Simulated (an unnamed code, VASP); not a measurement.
**Cross-check of Ga2O3 between VASP and the unnamed code**

One calculation is typed for both programs; each brings its own data sets. How far apart do they land? The cell is generated by rule, not measured, and may not be a known phase. The cell is taken from a series of runs on this material, whose earlier steps may have relaxed, scaled, displaced or heated it; both programs get it as it stands.

Program: the unnamed code. Level of theory: plane waves, with VASP 6.6.1 beside it; LDA. Results are calculated unless marked as measured.

## (1) Starting point

The structure is trigonal, space group R-3c (No. 167). Conventional cell: a = 4.950 Å, b = 4.950 Å, c = 13.306 Å, α = 90.00°, β = 90.00°, γ = 120.00°. Nearest to O lie 4 Ga at 1.91 to 2.06 Å. Nearest to Ga lie 6 O at 1.91 to 2.06 Å. Farther neighbours and most contacts between anions are not listed.

## (2) the unnamed code: relaxation of cell and atoms, LDA

The unnamed code runs on its PAW soft_1 files.

The relaxed volume is the usual yardstick between codes: in a stiff, nearly cubic crystal its relative difference is about their pressure difference at one cell divided by the bulk modulus.

Input file input.yaml:

```yaml
crystal:
  lattice:
    - [2.4749366071, 1.4289053163, 4.4354235767]
    - [-2.4749366071, 1.4289053163, 4.4354235767]
    - [0.0, -2.8578106326, 4.4354235767]
  atoms:
    - { symbol: O, position: [0.5527781751, 0.9472218249, 0.25] }
    - { symbol: O, position: [0.25, 0.5527781751, 0.9472218249] }
    - { symbol: O, position: [0.9472218249, 0.25, 0.5527781751] }
    - { symbol: O, position: [0.4472218249, 0.0527781751, 0.75] }
    - { symbol: O, position: [0.75, 0.4472218249, 0.0527781751] }
    - { symbol: O, position: [0.0527781751, 0.75, 0.4472218249] }
    - { symbol: Ga, position: [0.3557735502, 0.3557735502, 0.3557735502] }
    - { symbol: Ga, position: [0.1442264498, 0.1442264498, 0.1442264498] }
    - { symbol: Ga, position: [0.6442264498, 0.6442264498, 0.6442264498] }
    - { symbol: Ga, position: [0.8557735502, 0.8557735502, 0.8557735502] }
kpoints:
  mp_grid: { grid: [6, 6, 6] }
hamiltonian:
  xc: lda
  pseudopotentials: { kind: paw, paw: { folder: soft_1 }, xc_functional: pbe }
scf:
  occupations: { method: fixed }
output:
  forces: true
  stress: true
  eigenvalues: true
relax:
  adjacent_minimum: "off"
  f_tol: 0.001
  max_steps: 60
  cell: { stress_tol: 0.01 }
```

The run is started by

```
$ dft run input.yaml --threads 8 --pin off --max-ram 20480MiB --backend cpu --events-out ev --progress --plain --runs-dir out
```

Numbers of over 12 decimals in the logs are rounded to 6 here.

What it wrote:

```text
Engine: dft, aarch64-unknown-linux-gnu
Pseudopotentials: kind: paw
Pseudopotential: O, paw, valence charge 6, recommended cutoff 420 eV (normal), soft_1/O.paw
Pseudopotential: Ga, paw, valence charge 13, recommended cutoff 420 eV (normal), soft_1/Ga.paw
Functional definition: SPW92
  exchange = slater_x
  correlation = pw_c
Crystal: 10 atoms, lattice volume = 94.114 Å³
Basis set: ecut = 420 eV, 1839 PW (Γ)
Bands: 54, of which v1, the nominal top of the filled ones, is band 44 counted from 1 (43 counted from 0)
Symmetry: 12 space group operations
Space group: R-3c (ITA 167), of the structure as read, at distance tolerance 4.5e-5 Å
k-points: 32 of 216
Non-local potential: O, projectors of the file, l = 0: 2, l = 1: 2, l = 2: 1
Non-local potential: Ga, projectors of the file, l = 0: 2, l = 1: 2, l = 2: 3, l = 3: 1
PAW form: soft (Blöchl's): semilocal exchange-correlation on the pseudo side does not see the compensation charge
PAW frozen core: O, regenerated for the run's functional, and the local potential with it (the file was generated under x = pbe(κ = 0.804, μ = 0.219515), c = pbe(β = 0.066725))
PAW frozen core: Ga, regenerated for the run's functional, and the local potential with it (the file was generated under x = pbe(κ = 0.804, μ = 0.219515), c = pbe(β = 0.066725))
PAW one-centre angular grid: O, 110 points (default); XC on 64 Gauss nodes
PAW one-centre angular grid: Ga, 590 points (default); XC on 64 Gauss nodes
Initial density: superposition of atomic densities (chi_scale 0.1, normalization cell, long waves kept (reshape's long-wave potential 0.00 eV rms))
Initial wavefunctions: pseudopotential atomic-orbital guess
Functional: x = slater, c = lda
SCF iter   1: F=—  HF=-18166.091440 eV  |F-HF|=—  |Δ(HF+E_count)|=         —  Δρ=1.21e-1  dr2=5.85e0  ethr=3.10e-3  ⟨swp⟩=4.0  Hψ=5209  notcnv=0  defer=195
preconditioner: auto → Resta (q_TF=auto, 2.698 Å⁻¹)  ε∞=4.5  [insulator: Δε(μ)=3.361 eV  Ē_g=19.308 eV  n_scr=26 (ndim 8)  ℏωp=35.9 eV  f_vac=0.000  ε∞_Penn≈4.5]
SCF iter   2: F=—  HF=-18164.587458 eV  |F-HF|=—  |Δ(HF+E_count)|=    1.50e0  Δρ=5.47e-2  dr2=1.26e0  ethr=3.10e-3  ⟨swp⟩=2.0  Hψ=3347  notcnv=0  defer=206
SCF iter   3: F=—  HF=-18164.026763 eV  |F-HF|=—  |Δ(HF+E_count)|=   5.61e-1  Δρ=1.53e-2  dr2=1.50e-1  ethr=1.44e-3  ⟨swp⟩=2.0  Hψ=2890  notcnv=0  defer=230
SCF iter   4: F=—  HF=-18163.934767 eV  |F-HF|=—  |Δ(HF+E_count)|=   9.20e-2  Δρ=4.27e-3  dr2=1.42e-2  ethr=1.70e-4  ⟨swp⟩=2.0  Hψ=2886  notcnv=0  defer=252
SCF iter   5: F=—  HF=-18163.941942 eV  |F-HF|=—  |Δ(HF+E_count)|=   7.17e-3  Δρ=2.43e-3  dr2=3.99e-3  ethr=1.62e-5  ⟨swp⟩=2.0  Hψ=2981  notcnv=0  defer=256
SCF iter   6: F=—  HF=-18163.942192 eV  |F-HF|=—  |Δ(HF+E_count)|=   2.50e-4  Δρ=3.67e-4  dr2=1.13e-4  ethr=4.54e-6  ⟨swp⟩=2.0  Hψ=2877  notcnv=0  defer=256
SCF iter   7: F=—  HF=-18163.942249 eV  |F-HF|=—  |Δ(HF+E_count)|=   5.69e-5  Δρ=6.37e-5  dr2=3.75e-6  ethr=1.29e-7  ⟨swp⟩=2.2  Hψ=2961  notcnv=0  defer=163
SCF iter   8: F=—  HF=-18163.942249 eV  |F-HF|=—  |Δ(HF+E_count)|=   6.90e-7  Δρ=1.12e-5  dr2=1.31e-7  ethr=4.27e-9  ⟨swp⟩=2.2  Hψ=2753  notcnv=0  defer=135
SCF iter   9: F=-18163.942249 eV  HF=-18163.942249 eV  |F-HF|=3.60e-10  |Δ(HF+E_count)|=   9.91e-9  Δρ=1.78e-6  dr2=3.16e-9  ethr=1.14e-10  ⟨swp⟩=10.5  Hψ=8220  notcnv=0
SCF 1 converged in 9 iterations: F = -18163.942249 eV  dr2 = 3.16e-9
  greatest PAW one-centre occupation: 0.998 electrons in one spin orbital (limit 2), on the Ga atom at site 9 (counted from 0), in its partial waves of l = 2
relax step   1: F+E_penalty+E_count = -18163.94224866 eV  Δ(F+E_penalty+E_count) = +0.000e0 eV  max|allowed force component| = 2.924e-4 eV/Å  Δτ_max = 0.0000 Å  P = -0.005 GPa  Ω = 94.114 Å³  (9 SCF iters, dr2 threshold 1.00e-7 eV, accepted)
Initial density: handed on by an earlier stage of this run
Initial wavefunctions: pseudopotential atomic-orbital guess (no wavefunctions were taken with the density)
iter 1 solved again at ethr=9.00e-9 eV; its pass at ethr=3.10e-3 eV (dr2=7.92e-6 eV) is discarded
SCF iter   1: F=—  HF=-18163.942249 eV  |F-HF|=—  |Δ(HF+E_count)|=         —  Δρ=1.79e-6  dr2=3.24e-9  ethr=9.00e-9  ⟨swp⟩=3.9  Hψ=10248  notcnv=0  defer=256
preconditioner: auto → Resta (q_TF=auto, 2.698 Å⁻¹)  ε∞=4.9  [insulator: Δε(μ)=3.043 eV  Ē_g=18.239 eV  n_scr=26 (ndim 8)  ℏωp=35.9 eV  f_vac=0.012  ε∞_Penn≈4.9]
SCF iter   2: F=—  HF=-18163.942249 eV  |F-HF|=—  |Δ(HF+E_count)|=   9.35e-9  Δρ=1.10e-6  dr2=1.24e-9  ethr=3.68e-12  ⟨swp⟩=2.7  Hψ=3066  notcnv=0  defer=256
SCF iter   3: F=—  HF=-18163.942249 eV  |F-HF|=—  |Δ(HF+E_count)|=  1.86e-10  Δρ=4.94e-7  dr2=2.16e-10  ethr=1.41e-12  ⟨swp⟩=2.7  Hψ=2961  notcnv=0  defer=256
SCF iter   4: F=—  HF=-18163.942249 eV  |F-HF|=—  |Δ(HF+E_count)|=  7.64e-11  Δρ=1.19e-7  dr2=8.30e-12  ethr=1.00e-12  ⟨swp⟩=2.0  Hψ=2215  notcnv=0  defer=256
SCF iter   5: F=-18163.942249 eV  HF=-18163.942249 eV  |F-HF|=0.00e0  |Δ(HF+E_count)|=  7.28e-12  Δρ=2.91e-8  dr2=5.96e-13  ethr=1.00e-12  ⟨swp⟩=11.0  Hψ=9594  notcnv=0
SCF 2 converged in 5 iterations: F = -18163.942249 eV  dr2 = 5.96e-13
relax step   2: F+E_penalty+E_count = -18163.94224866 eV  Δ(F+E_penalty+E_count) = -4.657e-10 eV  max|allowed force component| = 2.920e-4 eV/Å  Δτ_max = 0.0000 Å  P = -0.005 GPa  Ω = 94.114 Å³  stress off target by 9.76e-3 GPa  SCF on the basis re-selected at this cell (its energy is not comparable with the rows above)  (5 SCF iters)
basis re-selected at this cell: Δ(F+E_penalty+E_count) = -4.657e-10 eV, ΔP = +0.000 GPa vs the last step (what re-selecting the basis moved, of the pressure what is left beyond the Pulay correction that the steps carried, after the strain that the cell walked since its last selection, with what the two solves' SCF thresholds leave and, on support functions, any second-order correction that the steps lacked; it is no  [...]
SCF converged after 5 iterations
Free energy (F): -18163.942249 eV
Harris-Foulkes:  -18163.942249 eV  (|F-HF|=0.00e0)
Internal energy: -18163.942249 eV  (E = F + TS)
E sigma→0 (E₀):  -18163.942249 eV
Fermi energy:    9.184344 eV
--- Per-component energies (eV) ---
  E_band       = 7.001919
  E_kinetic    = 1465.890093
  E_local      = -6311.415253  (includes V_loc(G=0)·N_el)
  E_nonlocal   = -12.074837
  E_hartree    = 3805.663031
  E_xc         = -671.758283
  E_vxc        = -766.510403  (∫ρ·V_xc dr)
  E_paw        = -8615.457559  (= ΣΔE_a)
  E_vpaw       = -1980.217803  (= ΣTr[D̂ρ^β])
  E_aug_tail   = 0.004074  (compensation charges beyond the density's cutoff)
  E_ewald      = -7832.288971
  E_core_change = 7.495454  (= ΣΔE_core)
  E_smearing   = -0.000000  (= −TS)
  E_closure    = -0.000000  (closes the sum)
  Σ components = -18163.942249   (vs F -18163.942249, Δ=0.00e0)
--- Forces (eV/Å), atoms counted from 1 ---
  atom   1  O     -0.00029203    -0.00000000     0.00000000
  atom   2  O      0.00014602    -0.00025291    -0.00000000
  atom   3  O      0.00014602     0.00025291     0.00000000
  atom   4  O      0.00029203    -0.00000000     0.00000000
  atom   5  O     -0.00014602     0.00025291     0.00000000
  atom   6  O     -0.00014602    -0.00025291    -0.00000000
  atom   7  Ga     0.00000000    -0.00000000    -0.00009674
  atom   8  Ga     0.00000000     0.00000000     0.00009674
  atom   9  Ga    -0.00000000     0.00000000     0.00009674
  atom  10  Ga    -0.00000000    -0.00000000    -0.00009674
  max |Σ_I F_I| component: 6.09e-18 eV/Å
--- Stress (GPa, compression-positive) ---
       -0.003197      -0.000000      -0.000000
       -0.000000      -0.003197       0.000000
        0.000000       0.000000      -0.009760
  P = ⅓ Tr σ = -0.0054 GPa (-0.054 kbar)
--- Band table (eV; the first three rows and the last of 32) ---
  k-point 0: bands = [... 40 lower, 8.8645, 8.8645, 8.9086, 8.9086, 12.2272, 15.9197, 16.0012, 18.1139, ... 6 higher]
  k-point 1: bands = [... 40 lower, 8.6364, 8.7302, 8.9827, 9.1046, 13.0492, 15.8274, 16.3834, 17.7513, ... 6 higher]
  k-point 2: bands = [... 40 lower, 8.4264, 8.5026, 8.9788, 9.1254, 14.5142, 15.7124, 16.3980, 17.0174, ... 6 higher]
  k-point 31: bands = [... 40 lower, 8.8701, 8.8701, 8.8701, 8.8701, 15.2100, 15.2100, 17.0896, 17.0896, ... 6 higher]
--- Relaxed structure (1 steps of the walk, 1 accepted, 1 SCFs on fresh bases) ---
  F+E_penalty+E_count = -18163.94224866 eV   max|allowed force component| = 2.920e-4 eV/Å   (the final SCF, on the basis selected at the relaxed cell)
  cell:  # Å, volume = 94.1139 Å³
    - [2.474937, 1.428905, 4.4354235767]
    - [-2.474937, 1.428905, 4.4354235767]
    - [0.0, -2.857811, 4.4354235767]
  atoms:
    - { symbol: O, position: [0.552778, 0.947222, 0.250000] }
    - { symbol: O, position: [0.25, 0.5527781751, 0.947222] }
    - { symbol: O, position: [0.9472218249, 0.250000, 0.5527781751] }
    - { symbol: O, position: [0.447222, 0.052778, 0.750000] }
    - { symbol: O, position: [0.75, 0.447222, 0.052778] }
    - { symbol: O, position: [0.052778, 0.75, 0.447222] }
    - { symbol: Ga, position: [0.3557735502, 0.3557735502, 0.3557735502] }
    - { symbol: Ga, position: [0.1442264498, 0.1442264498, 0.1442264498] }
    - { symbol: Ga, position: [0.6442264498, 0.6442264498, 0.6442264498] }
    - { symbol: Ga, position: [0.855774, 0.855774, 0.855774] }
```

Wall time 6.5 s (8 threads of Arm Neoverse N1, shared host); peak memory 0.59 GiB.

In the SCF lines HF is the Harris–Foulkes energy and dr2 the Hartree energy of the density residual, in eV; the loop may stop once dr2 is under the threshold and the program's other checks hold. Hψ counts applications of the Hamiltonian.

(Part 1 of 2 ends here.)

[Lines on the potential files, build, host, timing and source positions are cut from VASP's logs without a mark.]

[Logs are printed without paths, hosts, clocks, repeated set-up lines and the standing remarks that a program may print on its own settings, such as how far it seeks lower states.]

[Hosts, paths, dates, database ids (printed as entryN), source tags and the programs' standing remarks are cut or masked in the printed files.]

[VASP runs that did not converge can be left out without a line of their own.]
